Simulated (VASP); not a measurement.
SnS$_{2}$ (space group P-3m1): computed properties

Level of theory: r2SCAN+rVV10, VASP's PBE PAW potentials (set 64) (plane waves; VASP 6.6.1).

For SnS₂, the space group comes out as P-3m1 (164), the cell comes out as a = 3.666 Å, b = 3.666 Å, c = 5.898 Å, α = 90.00°, β = 90.00°, γ = 120.00° and the volume per atom is 22.88 Å^3/atom. The band gap (over mesh and band path) comes out as 1.70 eV and the smallest direct gap (over mesh and band path) is 2.23 eV. The band-edge character without spin-orbit coupling comes out as indirect, Γ to L-M at 0.40 and the band gap with spin-orbit coupling comes out as 1.71 eV. The density is 4.42 g/cm³.

```xyz
3
Lattice="3.6661 0.0000 0.0000 -1.8330 3.1749 0.0000 0.0000 0.0000 5.8983" Properties=species:S:1:pos:R:3 pbc="T T T"
Sn     3.6661     0.0000     0.0000
S      1.8330     1.0583     4.4351
S      0.0000     2.1166     1.4632
```

The path is coarsely sampled, so an indirect gap can come out somewhat too large. Unless said otherwise, spin-orbit coupling is left out, though it shifts the bands of the heavy elements here.

The structure comes from a measured SnS2 entry (P-3m1) of the Crystallography Open Database, whose conditions weren't checked. It was relaxed first. Symmetry was kept, so distortions that lower it aren't found.
